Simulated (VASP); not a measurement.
# Ti5B7N12 in VASP: notebook

Runs on Ti5B7N12. Level: PBE. Tasks: single point.

Everything below comes from runs of VASP 6.6.1. Logs are shortened: lines on timing, memory, paths and dates and some standing lists are left out, and cuts for length are marked.

### 1 The cell of the first run

The cell holds a disordered packing, 24 atoms: a = 6.067 Å, b = 6.189 Å, c = 6.166 Å, α = 90.90°, β = 87.36°, γ = 92.70°.

### 2 Single point, PBE

INCAR

```
ALGO = Normal ; EDIFF = 1E-6
ENCUT = 520 ; GGA = PE
GGA_COMPAT = False ; ISIF = 2
ISMEAR = -1 ; ISYM = 0
LASPH = True ; LCHARG = False
LREAL = False ; LWAVE = False
NBANDS = 88 ; NELM = 120
PREC = Accurate ; SIGMA = 0.2482
```

KPOINTS

```
Automatic mesh
0
Gamma
  1 1 1
  0.25 0.25 0.25
```

POSCAR

```
Ti5B7N12
1.0
    6.0637790000     -0.1437410000      0.1403350000
   -0.1437410000      6.1871700000     -0.0470690000
    0.1403350000     -0.0470690000      6.1640550000
Ti N B
5 12 7
Direct
    0.0704971009      0.3495430381      0.2818813964
    0.5678086823      0.2785912647      0.6774762037
    0.5403850335      0.8655226025      0.4349995822
    0.2139215946      0.6061098340      0.7606339166
    0.5507167454      0.3878613373      0.1805318757
    0.9965603039      0.7524687561      0.6667985055
    0.5939264887      0.7741100478      0.1310177979
    0.3099242206      0.2562125126      0.8972477454
    0.6131710889      0.6253053333      0.7943566584
    0.3826142207      0.1431293326      0.4392309588
    0.9994471708      0.4359788803      0.9042026184
    0.3214773202      0.8979275964      0.7833226722
    0.6887561027      0.0976811841      0.9871592917
    0.7786512714      0.4255082439      0.3560035109
    0.2921098269      0.5876768396      0.3901793752
    0.7941703138      0.0532234146      0.6242214390
    0.0237754695      0.8789483473      0.2698237912
    0.8339667473      0.6254077984      0.7543213998
    0.1614536628      0.7013584987      0.2816663127
    0.7668918618      0.9760401252      0.1134372525
    0.9424857736      0.9160906302      0.5212266485
    0.1408024710      0.0634123967      0.8597206292
    0.9190866081      1.1738780370      0.9028776100
    0.4679224275      0.9345373294      0.9781319024
```

Potentials or basis: VASP PAW PBE potentials, release 64 (Ti_sv, N, B).

Run with:

```
$ cat potpaw_PBE.64/Ti_sv/POTCAR potpaw_PBE.64/N/POTCAR potpaw_PBE.64/B/POTCAR > POTCAR
$ mpirun -np 1 vasp_std > vasp.out
```

OUTCAR:

```text
EDIFF = 1E-6
   ENCUT = 520
   GGA = PE
   ISIF = 2
   ISMEAR = -1
   ISYM = 0
   LASPH = True
   LREAL = False
   NELM = 120
   PREC = Accurate

 ion  position               nearest neighbor table
   1  0.070  0.350  0.282-  14 1.89  15 2.07  19 2.22
   2  0.568  0.279  0.677-  16 2.02   8 2.02  10 2.04   9 2.26
   3  0.540  0.866  0.435-   7 1.97  10 2.00  16 2.24  15 2.25  20 2.45  21 2.52
   4  0.214  0.606  0.761-   6 1.76  11 1.84  12 1.90  15 2.31  18 2.32
   5  0.551  0.388  0.181-  14 1.80  13 2.31
   6  0.997  0.752  0.667-  18 1.33  21 1.42   4 1.76
   7  0.594  0.774  0.131-  20 1.60  24 1.62   3 1.97
   8  0.310  0.256  0.897-  22 1.56   2 2.02
   9  0.613  0.625  0.794-  18 1.35   2 2.26
  10  0.383  0.143  0.439-   3 2.00   2 2.04
  11  0.999  0.436  0.904-  23 1.67   4 1.84  18 1.86
  12  0.321  0.898  0.783-  24 1.53  22 1.59   4 1.90
  13  0.689  0.098  0.987-  20 1.22  23 1.52  24 1.64   5 2.31
  14  0.779  0.426  0.356-   5 1.80   1 1.89
  15  0.292  0.588  0.390-  19 1.30   1 2.07   3 2.25   4 2.31
  16  0.794  0.053  0.624-  21 1.39   2 2.02   3 2.24
  17  0.024  0.879  0.270-  19 1.42  21 1.62
  18  0.834  0.625  0.754-   6 1.33   9 1.35  11 1.86   4 2.32
  19  0.161  0.701  0.282-  15 1.30  17 1.42   1 2.22
  20  0.767  0.976  0.113-  13 1.22   7 1.60  23 1.97  24 2.03   3 2.45
  21  0.942  0.916  0.521-  16 1.39   6 1.42  17 1.62   3 2.52
  22  0.141  0.063  0.860-  23 1.55   8 1.56  12 1.59
  23  0.919  0.174  0.903-  13 1.52  22 1.55  11 1.67  20 1.97
  24  0.468  0.935  0.978-  12 1.53   7 1.62  13 1.64  20 2.03

IMPORTANT INFORMATION: All symmetrisations will be switched off!
NOSYMM: (Re-)initialisation of all symmetry stuff for point group C_1.

----------------------------------------------------------------------------------------

                                     Primitive cell

  volume of cell :     231.0000

  direct lattice vectors                    reciprocal lattice vectors
     6.063779000 -0.143741000  0.140335000     0.165090219  0.003807022 -0.003729484
    -0.143741000  6.187170000 -0.047069000     0.003807022  0.161721962  0.001148243
     0.140335000 -0.047069000  6.164055000    -0.003729484  0.001148243  0.162324545

  length of vectors
     6.067105665  6.189018466  6.165831935     0.165176217  0.161770841  0.162371443

  position of ions in fractional coordinates (direct lattice)
     0.070497101  0.349543038  0.281881396
     0.567808682  0.278591265  0.677476204
     0.540385034  0.865522603  0.434999582
     0.213921595  0.606109834  0.760633917
     0.550716745  0.387861337  0.180531876
     0.996560304  0.752468756  0.666798505
[... 16 lines left out ...]
     0.919086608  0.173878037  0.902877610
     0.467922427  0.934537329  0.978131902

  ion indices of the primitive-cell ions
   primitive index   ion index
                 1           1
                 2           2
                 3           3
                 4           4
                 5           5
                 6           6
[... 16 lines left out ...]
                23          23
                24          24

----------------------------------------------------------------------------------------

 KPOINTS: Automatic mesh

Automatic generation of k-mesh.
 Grid dimensions read from file:
 generate k-points for:    1    1    1

 Generating k-lattice:

  Cartesian coordinates                     Fractional coordinates (reciprocal lattice)
     0.165090219  0.003807022 -0.003729484     1.000000000 -0.000000000  0.000000000
     0.003807022  0.161721962  0.001148243    -0.000000000  1.000000000 -0.000000000
    -0.003729484  0.001148243  0.162324545     0.000000000 -0.000000000  1.000000000

  Length of vectors
     0.165176217  0.161770841  0.162371443

  Shift w.r.t. Gamma in fractional coordinates (k-lattice)
     0.250000000  0.250000000  0.250000000

 Subroutine IBZKPT returns following result:
 ===========================================

 Found      1 irreducible k-points:

 Following reciprocal coordinates:
            Coordinates               Weight
  0.250000  0.250000  0.250000      2.000000
   k-points           NKPTS =      1   k-points in BZ     NKDIM =      1   number of bands    NBANDS=     88
   number of dos      NEDOS =    301   number of ions     NIONS =     24
   total plane-waves  NPLWV = 110592
   dimension x,y,z NGX =    48 NGY =   48 NGZ =   48
   dimension x,y,z NGXF=    96 NGYF=   96 NGZF=   96
   ions per type =               5  12   7
   NGX,Y,Z   is equivalent  to a cutoff of  13.15, 12.89, 12.94 a.u.
   NGXF,Y,Z  is equivalent  to a cutoff of  26.31, 25.79, 25.88 a.u.
 SYSTEM =  unknown system
   PREC   = accura    normal or accurate (medium, high low for compatibility)
   ISTART =      0    job   : 0-new  1-cont  2-samecut
   ICHARG =      2    charge: 1-file 2-atom 10-const
   ISPIN  =      1    spin polarized calculation?
   LNONCOLLINEAR =      F non collinear calculations
   LSORBIT =      F    spin-orbit coupling
   LASPH  =      T    aspherical Exc in radial PAW
   ENCUT  =  520.0 eV  38.22 Ry    6.18 a.u.  11.28 11.51 11.46*2*pi/ulx,y,z
   NELM   =    120;   NELMIN=  2; NELMDL= -5     # of ELM steps
   EDIFF  = 0.1E-05   stopping-criterion for ELM
   LREAL  =      F    real-space projection
   EDIFFG = 0.1E-04   stopping-criterion for IOM
   NSW    =      0    number of steps for IOM
   IBRION =     -1    ionic relax: 0-MD 1-quasi-New 2-CG
   NFREE  =      0    steps in history (QN), initial steepest desc. (CG)
   ISIF   =      2    stress and relaxation
   ISYM   =      0    0-nonsym 1-usesym 2-fastsym
   POTIM  = 0.5000    time-step for ionic-motion
   TEBEG  =    0.0;   TEEND  =   0.0 temperature during run
   PSTRESS=    0.0 pullay stress
   NELECT =     141.0000    total number of electrons
   NUPDOWN=      -1.0000    fix difference up-down
   EMIN   =  10.00;   EMAX   =-10.00  energy-range for DOS
   EFERMI =   0.00;   METHOD = LEGACY
   ISMEAR =    -1;   SIGMA  =   0.25  broadening in eV -4-tet -1-fermi 0-gaus
   EFERMI_NEDOS =   21; number of points for ismear=-14 and -15
   IALGO  =     38    algorithm
   IMIX   =      4    mixing-type and parameters
     AMIX     =   0.40;   BMIX     =  1.00
     AMIX_MAG =   1.60;   BMIX_MAG =  1.00
  volume/ion in A,a.u.               =       9.63        64.95
  Fermi-wavevector in a.u.,A,eV,Ry     =   1.388707  2.624275 26.238922  1.928506
  Thomas-Fermi vector in A             =   2.512807
   LORBIT       =      0    0 simple, 1 ext, 2 COOP (PROOUT), +10 PAW based schemes
   GGA     = PE    functional components
   LHFCALC =     F    Hartree Fock is set to
   AEXX    =    0.0000 exact exchange contribution
   IVDW    =     0    specifies the selected vdW correction
   LEPSILON=     F    determine dielectric tensor
   LRPA    =     F    only Hartree local field effects (RPA)
 non-spin polarized calculation
  energy-cutoff  :      520.00
  volume of cell :      231.00
 maximum number of plane-waves:      6222
 NGX is ok and might be reduce to    48
   NGX = 23   NGY = 23   NGZ = 23

 number of electron     141.0000012 magnetization

 Free energy of the ion-electron system (eV)
  ---------------------------------------------------
  ext. energy  EPLUGINS =         0.00000000
  ---------------------------------------------------
  free energy    TOTEN  =      -189.32780963 eV

  energy without entropy =     -187.85888236  energy(sigma->0) =     -188.59334599

 E-fermi :   6.8936     XC(G=0): -11.3821

 val. band max:        6.5810380108   @ k =   0.2500   0.2500   0.2500
 cond. band min:       6.9782938592   @ k =   0.2500   0.2500   0.2500
 fundamental gap:      0.3972558483
 Fermi energy:         6.8935826980

 k-point     1 :       0.2500    0.2500    0.2500
  band No.  band energies     occupation
      1     -51.0131      2.00000
      2     -50.8447      2.00000
      3     -50.7704      2.00000
      4     -50.7492      2.00000
      5     -50.5130      2.00000
      6     -27.3938      2.00000
[... 74 lines left out ...]
     81       8.4476      0.00381
     82       8.5695      0.00233
 [bands above 82 left out]

------------------------ aborting loop because EDIFF is reached ----------------------------------------

  FORCE on cell =-STRESS in cart. coord.  units (eV):
  Direction    XX          YY          ZZ          XY          YZ          ZX
  --------------------------------------------------------------------------------------
  -------------------------------------------------------------------------------------
  Total       14.2192774      6.3913302      1.7964457     -6.1266525     -6.1627999     -0.9135166
  in kB       98.6225277     44.3291961     12.4598469    -42.4934361    -42.7441483     -6.3359980
  external PRESSURE =      51.8038569 kB  Pullay stress =       0.0000000 kB

 VOLUME and BASIS-vectors are now :
 -----------------------------------------------------------------------------
  energy-cutoff  :      520.00
  volume of cell :      231.00
      direct lattice vectors                 reciprocal lattice vectors
     6.063779000 -0.143741000  0.140335000     0.165090219  0.003807022 -0.003729484
    -0.143741000  6.187170000 -0.047069000     0.003807022  0.161721962  0.001148243
     0.140335000 -0.047069000  6.164055000    -0.003729484  0.001148243  0.162324545

 POSITION                                       TOTAL-FORCE (eV/Angst)
 -----------------------------------------------------------------------------------
      0.41679      2.13928      1.73097         0.287576     -1.758161     -0.786080
      3.49809      1.61019      4.24257         0.225833      0.161642     -1.223943
      3.21341      5.25699      2.71646        -1.576194      0.783042      2.845746
      1.31679      3.68355      4.69008         5.092689     -3.796027      0.340130
      3.30901      2.31211      1.17184        -0.644458      0.753403      0.248994
      6.02834      4.48102      4.21462        -0.797120      1.674938     -3.065980
[... 16 lines left out ...]
      5.67485      0.90120      5.68618        -1.916656      3.555642     -1.970730
      2.84031      5.66884      6.05094         1.439596     -1.983989     -1.626035
 -----------------------------------------------------------------------------------
    total drift:                                0.000657      0.000106     -0.000003

  FREE ENERGIE OF THE ION-ELECTRON SYSTEM (eV)
  ---------------------------------------------------
  free  energy   TOTEN  =      -189.3278096296 eV

  energy  without entropy=     -187.8588823569  energy(sigma->0) =     -188.59334599
```

Run time: 2 min. Hardware: 1 thread of Intel Xeon 8259CL, shared host; peak memory 0.31 GiB.

What came out:

| Quantity | Value |
| --- | --- |
| Free energy | -189.3278 eV |
| Pressure | 5.2 GPa |
| Largest force | 15.277 eV/Å |
| Band gap on the k mesh | zero (an odd number of electrons rules out a gap without spin polarisation) |

Forces in eV/Å, atoms in the order of the input:
```
Ti    0.288  -1.758  -0.786
Ti    0.226   0.162  -1.224
Ti   -1.576   0.783   2.846
Ti    5.093  -3.796   0.340
Ti   -0.644   0.753   0.249
N    -0.797   1.675  -3.066
N    -0.595   3.216   0.146
N     0.531   0.082   0.855
N    -2.292  -3.282  -2.115
N     1.344   1.141  -1.203
N    -4.867  -2.377   0.451
N     0.117   2.471   4.578
N    -4.287   9.424  -5.529
N     0.506  -0.299   0.471
N     2.857  -2.564   2.336
N    -1.032   1.757  -2.624
N    -1.908   1.651   1.402
B    -1.000  -2.837   2.681
B    -3.705   3.443  -2.732
B     4.429 -11.681   8.794
B     0.619  -0.352  -2.435
B     7.174   0.817   0.162
B    -1.917   3.556  -1.971
B     1.440  -1.984  -1.626
```

Caveat: the k points lie up to 1.04 Å⁻¹ apart, too coarse for converged energies and pressures of a metal; the atoms stand as in a frame of molecular dynamics.

### 3 Single point, PBE

INCAR

```
SYSTEM = Ti5B7N12
PREC = Accurate
ENCUT = 520
EDIFF = 1E-6
ISMEAR = -1
SIGMA = 0.2482
LREAL = .FALSE.
LASPH = .TRUE.
NELM = 120
ALGO = Normal
ISIF = 2
LWAVE = .FALSE.
LCHARG = .FALSE.
GGA = PE
ISYM = 0
NBANDS = 88
GGA_COMPAT = .FALSE.
```

KPOINTS is that of step 2.

POSCAR

```
Ti5B7N12
1.0
    6.0637790000     -0.1437410000      0.1403350000
   -0.1437410000      6.1871700000     -0.0470690000
    0.1403350000     -0.0470690000      6.1640550000
Ti N B
5 12 7
Direct
    0.1276314569      0.2766322139      0.2414468465
    0.5608131934      0.2494636158      0.5928519917
    0.5181873846      0.7974458278      0.4409511516
    0.2076621051      0.6595134978      0.7244166996
    0.5640437481      0.4369846874      0.1651689274
    0.9715768081      0.7455666476      0.6113189849
    0.5889685122      0.7907014858      0.1151838574
    0.2603467556      0.4200881220      0.9514568520
    0.5212202526      0.6147085483      0.6815434438
    0.3992874917      0.1574632118      0.3190566317
    0.8450562998      0.4999047017      0.8592308210
    0.3738358415      0.9991649910      0.8191616467
    0.7723487512      0.0756036320      0.9504842227
    0.7657201828      0.3911052577      0.3739686929
    0.2504655872      0.5752221071      0.3409843100
    0.9623821017      0.2010071139      0.5718714891
    0.0077301607      0.9470145506      0.2165092972
    0.7705234597      0.6325579813      0.6861406107
    0.1137967423      0.7522823934      0.2681977228
    0.8031055286      0.9103935029      0.1147926969
    0.9370990927      0.9635040381      0.4746801205
    0.2419344046      0.1716981537      0.9472640649
    0.8886191272      1.2246901363      0.8016331092
    0.5469459822      0.9669062748      0.9796879890
```

Potentials or basis: VASP PAW PBE potentials, release 64 (Ti_sv, N, B).

Run with:

```
$ cat potpaw_PBE.64/Ti_sv/POTCAR potpaw_PBE.64/N/POTCAR potpaw_PBE.64/B/POTCAR > POTCAR
$ mpirun -np 1 vasp_std > vasp.out
```

It took 1.9 min on 1 thread of Intel Xeon 8259CL, shared host; peak memory 0.32 GiB.

The run converged. Its results:

```
Free energy            : -194.6027 eV
Pressure               : -1.1 GPa
Largest force          : 9.591 eV/Å
Band gap on the k mesh : zero (an odd number of electrons rules out a gap without spin polarisation)
```

Forces in eV/Å, atoms in the order of the input:
```
Ti  -1.694  1.965  2.487
Ti   0.685  1.578 -1.935
Ti  -0.502  2.176 -0.771
Ti   2.806 -3.389  3.611
Ti   0.442  0.176 -1.372
N   -5.450  6.299 -4.755
N    1.677 -1.155  1.519
N    0.148 -3.727  0.471
N    2.523 -0.064 -1.433
N    0.411  0.169  1.133
N   -0.079 -4.160  0.897
N   -1.332  0.741  1.416
N   -1.236 -0.270  0.585
N   -1.220  1.253 -1.090
N   -0.803  3.452 -0.792
N   -0.121 -4.144  1.408
N    1.117 -3.274  2.798
B   -0.481 -1.965  1.916
B    2.437 -2.597  1.598
B   -0.658  1.198 -1.957
B   -0.627  0.749  2.080
B    2.110  1.387 -4.519
B    0.769  3.303 -0.637
B   -0.921  0.298 -2.661
```

Stress tensor (GPa, compression positive):
```
  6.62  -0.34   5.58
 -0.34 -12.91  -1.60
  5.58  -1.60   3.00
```

Levels at points of the mesh, in eV from the Fermi level:
```csv
k point,band 69,band 70,band 71,band 72,band 73,band 74
"(0.25, 0.25, 0.25)",-0.59,-0.21,-0.06,0.31,0.72,0.87
```

Caveat: the k points lie up to 1.04 Å⁻¹ apart, too coarse for converged energies and pressures of a metal; the atoms stand as in a frame of molecular dynamics.
